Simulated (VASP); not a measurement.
# CeSnO3 (Cm) in VASP: single point with PBEsol

Aim: the single point of CeSnO3 with PBEsol.

Program: VASP 6.6.1. These are calculated values, not measurements. Logs are shortened: lines on timing, memory, paths and dates and some standing lists are left out, and cuts for length are marked.

## 1. The cell of the first run

Symmetry: Cm, No. 8, monoclinic system. The conventional cell has a = 8.693 Å, b = 8.562 Å, c = 4.404 Å, α = 90.00°, β = 93.07°, γ = 90.00°. Sn (site symmetry m) has 4 O at 2.15 to 2.51 Å within 2.8 Å. Sn (site symmetry m) has 3 O at 2.15 to 2.21 Å within 2.9 Å. Ce (site symmetry 1) has 6 O at 2.20 to 2.32 Å within 2.9 Å. Within 2.9 Å of O (site symmetry m) lie 2 Sn at 2.23 to 2.51 Å and 2 Ce at 2.28 Å and 4 O at 2.76 to 2.85 Å. Within 2.9 Å of O (site symmetry m) lie 1 Sn at 2.21 Å and 2 Ce at 2.23 Å and 2 O at 2.78 Å. O (site symmetry 1) has 1 Sn at 2.15 Å and 2 Ce at 2.20 to 2.32 Å and 1 O at 2.78 Å within 2.9 Å. Within 2.8 Å of O (site symmetry 1) lie 1 Sn at 2.15 Å and 2 Ce at 2.25 to 2.30 Å and 1 O at 2.76 Å.

## 2. Single point, PBEsol

Contents of INCAR:

```
  ALGO = Normal
  EDIFF = 1E-7
  ENCUT = 520
  GGA = PS
  ISIF = 2
  ISMEAR = 0
  LASPH = True
  LCHARG = False
  LREAL = False
  LWAVE = False
  NBANDS = 55
  NELM = 80
  PREC = Accurate
  SIGMA = 0.01
```

Contents of KPOINTS:

```
k-points
0
Gamma
  6 6 6
```

Contents of POSCAR:

```
CeSnO3
1.0
    4.3466540595     -4.2811501087     -0.0013603088
    4.3466540595      4.2811501087     -0.0013603088
   -0.2342513287      0.0000000000      4.3981962613
Sn Ce O
2 2 6
Direct
    0.9376816057      0.9376816057      0.0223023488
    0.4717827789      0.4717827789      0.9049077177
    0.4958116254      0.9931891533      0.5156970079
    0.9931891533      0.4958116254      0.5156970079
    0.8378989674      0.8378989674      0.5460663940
    0.2464144036      0.2464144036      0.6458467312
    0.6919048802      0.3152562180      0.5900588132
    0.3152562180      0.6919048802      0.5900588132
    0.5866944697      0.9749598152      0.0261182305
    0.9749598152      0.5866944697      0.0261182305
```

Potentials or basis: VASP PAW PBE potentials, release 64 (Sn_d, Ce, O).

On the command line:

```
$ cat potpaw_PBE.64/Sn_d/POTCAR potpaw_PBE.64/Ce/POTCAR potpaw_PBE.64/O/POTCAR > POTCAR
$ mpirun -np 1 vasp_std > vasp.out
```

OUTCAR:

```text
EDIFF = 1E-7
   ENCUT = 520
   GGA = PS
   ISIF = 2
   ISMEAR = 0
   LASPH = True
   LREAL = False
   NELM = 80
   PREC = Accurate

 ion  position               nearest neighbor table
   1  0.938  0.938  0.022-   9 2.15  10 2.15   5 2.23   5 2.51   3 3.45   4 3.45
   2  0.472  0.472  0.905-   7 2.15   8 2.15   6 2.21   4 3.33   3 3.33
   3  0.496  0.993  0.516-   8 2.20   6 2.23   9 2.25   5 2.28   9 2.30   7 2.32   2 3.33   1 3.45

   4  0.993  0.496  0.516-   7 2.20   6 2.23  10 2.25   5 2.28  10 2.30   8 2.32   2 3.33   1 3.45

   5  0.838  0.838  0.546-   1 2.23   3 2.28   4 2.28   1 2.51
   6  0.246  0.246  0.646-   2 2.21   3 2.23   4 2.23
   7  0.692  0.315  0.590-   2 2.15   4 2.20   3 2.32
   8  0.315  0.692  0.590-   2 2.15   3 2.20   4 2.32
   9  0.587  0.975  0.026-   1 2.15   3 2.25   3 2.30
  10  0.975  0.587  0.026-   1 2.15   4 2.25   4 2.30

  LATTYP: Found a base centered monoclinic cell.
 ALAT       =     8.6933085447
 B/A-ratio  =     0.9849299807
 C/A-ratio  =     0.5066460053
 COS(beta)  =    -0.0534978996

  Lattice vectors:

 A1 = (   4.3466540595,  -4.2811501087,  -0.0013603088)
 A2 = (   4.3466540595,   4.2811501087,  -0.0013603088)
 A3 = (  -0.2342513287,   0.0000000000,   4.3981962613)

Analysis of symmetry for initial positions (statically):
=====================================================================
 Subroutine PRICEL returns:
 Original cell was already a primitive cell.

 Routine SETGRP: Setting up the symmetry group for a
 base centered monoclinic supercell.

 Subroutine GETGRP returns: Found  2 space group operations
 (whereof  2 operations were pure point group operations)
 out of a pool of  4 trial point group operations.

The static configuration has the point symmetry C_1h.

Analysis of symmetry for dynamics (positions and initial velocities):
=====================================================================
 Subroutine PRICEL returns:
 Original cell was already a primitive cell.

 Routine SETGRP: Setting up the symmetry group for a
 base centered monoclinic supercell.

 Subroutine GETGRP returns: Found  2 space group operations
 (whereof  2 operations were pure point group operations)
 out of a pool of  4 trial point group operations.

The dynamic configuration has the point symmetry C_1h.

 Subroutine INISYM returns: Found  2 space group operations
 (whereof  2 operations are pure point group operations),
 and found     1 'primitive' translations

----------------------------------------------------------------------------------------

                                     Primitive cell

  volume of cell :     163.6865

  direct lattice vectors                    reciprocal lattice vectors
     4.346654059 -4.281150109 -0.001360309     0.115032926 -0.116791046  0.006126742
     4.346654059  4.281150109 -0.001360309     0.115032926  0.116791046  0.006126742
    -0.234251329  0.000000000  4.398196261     0.000071157  0.000000000  0.227369724

  length of vectors
     6.100954812  6.100954812  4.404430047     0.164043468  0.164043468  0.227369735

  position of ions in fractional coordinates (direct lattice)
     0.937681606  0.937681606  0.022302349
     0.471782779  0.471782779  0.904907718
     0.495811625  0.993189153  0.515697008
     0.993189153  0.495811625  0.515697008
     0.837898967  0.837898967  0.546066394
     0.246414404  0.246414404  0.645846731
     0.691904880  0.315256218  0.590058813
     0.315256218  0.691904880  0.590058813
     0.586694470  0.974959815  0.026118231
     0.974959815  0.586694470  0.026118231

  ion indices of the primitive-cell ions
   primitive index   ion index
                 1           1
                 2           2
                 3           3
                 4           4
                 5           5
                 6           6
                 7           7
                 8           8
                 9           9
                10          10

----------------------------------------------------------------------------------------

 KPOINTS: k-points

Automatic generation of k-mesh.
 Grid dimensions read from file:
 generate k-points for:    6    6    6

 Generating k-lattice:

  Cartesian coordinates                     Fractional coordinates (reciprocal lattice)
     0.019172154 -0.019465174  0.001021124     0.166666667  0.000000000 -0.000000000
     0.019172154  0.019465174  0.001021124     0.000000000  0.166666667 -0.000000000
     0.000011859  0.000000000  0.037894954     0.000000000  0.000000000  0.166666667

  Length of vectors
     0.027340578  0.027340578  0.037894956

  Shift w.r.t. Gamma in fractional coordinates (k-lattice)
     0.000000000  0.000000000  0.000000000

 Subroutine IBZKPT returns following result:
 ===========================================

 Found     68 irreducible k-points:

 Following reciprocal coordinates:
            Coordinates               Weight
  0.000000  0.000000  0.000000      1.000000
  0.166667 -0.000000  0.000000      4.000000
  0.333333 -0.000000  0.000000      4.000000
  0.500000  0.000000 -0.000000      2.000000
  0.166667  0.166667  0.000000      2.000000
  0.333333  0.166667  0.000000      4.000000
[... 16 lines left out ...]
 -0.333333  0.166667  0.166667      4.000000
 -0.166667  0.166667  0.166667      4.000000
 [... further k-points ...]
   k-points           NKPTS =     68   k-points in BZ     NKDIM =     68   number of bands    NBANDS=     55
   number of dos      NEDOS =    301   number of ions     NIONS =     10
   total plane-waves  NPLWV =  82944
   dimension x,y,z NGX =    48 NGY =   48 NGZ =   36
   dimension x,y,z NGXF=    96 NGYF=   96 NGZF=   72
   ions per type =               2   2   6
   NGX,Y,Z   is equivalent  to a cutoff of  13.08, 13.08, 13.59 a.u.
   NGXF,Y,Z  is equivalent  to a cutoff of  26.16, 26.16, 27.18 a.u.
 SYSTEM =  unknown system
   PREC   = accura    normal or accurate (medium, high low for compatibility)
   ISTART =      0    job   : 0-new  1-cont  2-samecut
   ICHARG =      2    charge: 1-file 2-atom 10-const
   ISPIN  =      1    spin polarized calculation?
   LNONCOLLINEAR =      F non collinear calculations
   LSORBIT =      F    spin-orbit coupling
   LASPH  =      T    aspherical Exc in radial PAW
   ENCUT  =  520.0 eV  38.22 Ry    6.18 a.u.  11.34 11.34  8.19*2*pi/ulx,y,z
   NELM   =     80;   NELMIN=  2; NELMDL= -5     # of ELM steps
   EDIFF  = 0.1E-06   stopping-criterion for ELM
   LREAL  =      F    real-space projection
   EDIFFG = 0.1E-05   stopping-criterion for IOM
   NSW    =      0    number of steps for IOM
   IBRION =     -1    ionic relax: 0-MD 1-quasi-New 2-CG
   NFREE  =      0    steps in history (QN), initial steepest desc. (CG)
   ISIF   =      2    stress and relaxation
   ISYM   =      2    0-nonsym 1-usesym 2-fastsym
   POTIM  = 0.5000    time-step for ionic-motion
   TEBEG  =    0.0;   TEEND  =   0.0 temperature during run
   PSTRESS=    0.0 pullay stress
   NELECT =      88.0000    total number of electrons
   NUPDOWN=      -1.0000    fix difference up-down
   EMIN   =  10.00;   EMAX   =-10.00  energy-range for DOS
   EFERMI =   0.00;   METHOD = LEGACY
   ISMEAR =     0;   SIGMA  =   0.01  broadening in eV -4-tet -1-fermi 0-gaus
   EFERMI_NEDOS =   21; number of points for ismear=-14 and -15
   IALGO  =     38    algorithm
   IMIX   =      4    mixing-type and parameters
     AMIX     =   0.40;   BMIX     =  1.00
     AMIX_MAG =   1.60;   BMIX_MAG =  1.00
  volume/ion in A,a.u.               =      16.37       110.46
  Fermi-wavevector in a.u.,A,eV,Ry     =   1.331164  2.515534 24.109475  1.771996
  Thomas-Fermi vector in A             =   2.460195
   LORBIT       =      0    0 simple, 1 ext, 2 COOP (PROOUT), +10 PAW based schemes
   GGA     = PS    functional components
   LHFCALC =     F    Hartree Fock is set to
   AEXX    =    0.0000 exact exchange contribution
   IVDW    =     0    specifies the selected vdW correction
   LEPSILON=     F    determine dielectric tensor
   LRPA    =     F    only Hartree local field effects (RPA)
 non-spin polarized calculation
 Gauss-broadening in eV      SIGMA  =   0.01
  energy-cutoff  :      520.00
  volume of cell :      163.69
 maximum number of plane-waves:      4431
 NGX is ok and might be reduce to    48
   NGX = 23   NGY = 23   NGZ = 17

 number of electron      87.9999996 magnetization

 Free energy of the ion-electron system (eV)
  ---------------------------------------------------
  ext. energy  EPLUGINS =         0.00000000
  ---------------------------------------------------
  free energy    TOTEN  =       -77.24904084 eV

  energy without entropy =      -77.24904084  energy(sigma->0) =      -77.24904084

 E-fermi :   4.9976     XC(G=0): -10.5370

 val. band max:        4.9419392658   @ k =   0.5000   0.5000  -0.0000
 cond. band min:       5.9705884099   @ k =  -0.1667   0.5000   0.1667
 fundamental gap:      1.0286491441
 Fermi energy:         4.9976224182

 k-point     1 :       0.0000    0.0000    0.0000
  band No.  band energies     occupation
      1     -28.4184      2.00000
      2     -28.3621      2.00000
      3     -15.3704      2.00000
      4     -15.3354      2.00000
      5     -15.3140      2.00000
      6     -15.2949      2.00000
[... 47 lines left out ...]
     54       6.4504      0.00000
     55       6.4912      0.00000

 k-point     2 :       0.1667   -0.0000    0.0000
  band No.  band energies     occupation
      1     -28.4146      2.00000
      2     -28.3657      2.00000
      3     -15.3597      2.00000
      4     -15.3352      2.00000
      5     -15.3156      2.00000
      6     -15.2912      2.00000
[... 47 lines left out ...]
     54       6.4753      0.00000
     55       6.4984      0.00000

 k-point     3 :       0.3333   -0.0000    0.0000
  band No.  band energies     occupation
      1     -28.4043      2.00000
      2     -28.3760      2.00000
      3     -15.3373      2.00000
      4     -15.3342      2.00000
      5     -15.3183      2.00000
      6     -15.2856      2.00000
[... 1152 lines left out ...]
 k-point    23 :      -0.3333    0.1667    0.1667
  band No.  band energies     occupation
      1     -28.3956      2.00000
      2     -28.3731      2.00000
      3     -15.3505      2.00000
      4     -15.3330      2.00000
      5     -15.3101      2.00000
      6     -15.2878      2.00000
[... 47 lines left out ...]
     54       6.4637      0.00000
     55       6.4871      0.00000

 k-point    24 :      -0.1667    0.1667    0.1667
  band No.  band energies     occupation
      1     -28.4049      2.00000
      2     -28.3639      2.00000
      3     -15.3657      2.00000
      4     -15.3400      2.00000
      5     -15.3133      2.00000
      6     -15.2882      2.00000
[... 47 lines left out ...]
     54       6.4821      0.00000
     55       6.5088      0.00000

 [... further k-points ...]
[... 5 lines left out ...]
  --------------------------------------------------------------------------------------
  -------------------------------------------------------------------------------------
  Total        0.0900223      0.1538230      0.0950847      0.0000000      0.0000000      0.0236570
  in kB        0.8811459      1.5056322      0.9306968      0.0000000      0.0000000      0.2315563
  external PRESSURE =       1.1058250 kB  Pullay stress =       0.0000000 kB

 VOLUME and BASIS-vectors are now :
 -----------------------------------------------------------------------------
  energy-cutoff  :      520.00
  volume of cell :      163.69
      direct lattice vectors                 reciprocal lattice vectors
     4.346654059 -4.281150109 -0.001360309     0.115032926 -0.116791046  0.006126742
     4.346654059  4.281150109 -0.001360309     0.115032926  0.116791046  0.006126742
    -0.234251329  0.000000000  4.398196261     0.000071157  0.000000000  0.227369724

 POSITION                                       TOTAL-FORCE (eV/Angst)
 -----------------------------------------------------------------------------------
      8.14633      0.00000      0.09554         0.076329      0.000000      0.024413
      3.88938      0.00000      3.97868         0.014560      0.000000      0.079197
      6.35137      2.12935      2.26611        -0.004749      0.008034     -0.010287
      6.35137     -2.12935      2.26611        -0.004749     -0.008034     -0.010287
      7.15620      0.00000      2.39943        -0.010262      0.000000     -0.016827
      1.99087      0.00000      2.83989        -0.021837      0.000000     -0.011427
      4.23956     -1.61249      2.59382        -0.003008     -0.020218     -0.022916
      4.23956      1.61249      2.59382        -0.003008      0.020218     -0.022916
      6.78185      1.66222      0.11275        -0.021638      0.021781     -0.004476
      6.78185     -1.66222      0.11275        -0.021638     -0.021781     -0.004476
 -----------------------------------------------------------------------------------
    total drift:                               -0.001457     -0.000000     -0.000052

  FREE ENERGIE OF THE ION-ELECTRON SYSTEM (eV)
  ---------------------------------------------------
  free  energy   TOTEN  =       -77.2490408449 eV

  energy  without entropy=      -77.2490408449  energy(sigma->0) =      -77.24904084
```

Wall time 29 min (1 thread of AMD EPYC 9R45 (Zen 5), shared host); peak memory 0.59 GiB.

Results:

```yaml
Free_energy: -77.2490 eV
Pressure: 0.1 GPa
Largest_force: 0.081 eV/Å
Band_gap_on_the_k_mesh: 1.03 eV, indirect (the least direct gap lies 4.9 meV higher)
```

Forces in eV/Å, atoms in the order of the input:
```
Sn   0.076  0.000  0.024
Sn   0.015  0.000  0.079
Ce  -0.005  0.008 -0.010
Ce  -0.005 -0.008 -0.010
O   -0.010  0.000 -0.017
O   -0.022  0.000 -0.011
O   -0.003 -0.020 -0.023
O   -0.003  0.020 -0.023
O   -0.022  0.022 -0.004
O   -0.022 -0.022 -0.004
```

Levels at points of the mesh, in eV from the valence-band top:
| k point | band 40 | band 41 | band 42 | band 43 | band 44 | band 45 | band 46 | band 47 | band 48 | band 49 |
| --- | --- | --- | --- | --- | --- | --- | --- | --- | --- | --- |
| (0.00, 0.00, 0.00) | -1.89 | -1.40 | -1.13 | -1.10 | -0.46 | 1.03 | 1.04 | 1.15 | 1.17 | 1.21 |
| (0.50, 0.00, 0.00) | -1.68 | -1.44 | -1.20 | -0.72 | -0.52 | 1.04 | 1.05 | 1.14 | 1.17 | 1.20 |
| (0.50, 0.50, 0.00) | -1.61 | -1.34 | -0.94 | -0.46 | 0.00 | 1.03 | 1.08 | 1.14 | 1.16 | 1.19 |
| (0.00, 0.00, 0.50) | -1.57 | -1.51 | -1.37 | -0.75 | -0.04 | 1.05 | 1.11 | 1.14 | 1.16 | 1.19 |
| (0.50, 0.00, 0.50) | -1.70 | -1.59 | -1.54 | -0.46 | -0.13 | 1.05 | 1.09 | 1.13 | 1.14 | 1.22 |
| (0.50, 0.50, 0.50) | -1.51 | -1.45 | -1.17 | -0.33 | -0.10 | 1.05 | 1.09 | 1.15 | 1.17 | 1.18 |

Caveat: the PAW data sets were made with another functional, which shifts forces and pressure a little; spin-orbit coupling is left out, which moves the levels of the heavy elements; without U or exact exchange the f levels are misplaced, which can shift volumes. Spin polarisation is off, so any magnetic state and its effect on volume and gap are missing.
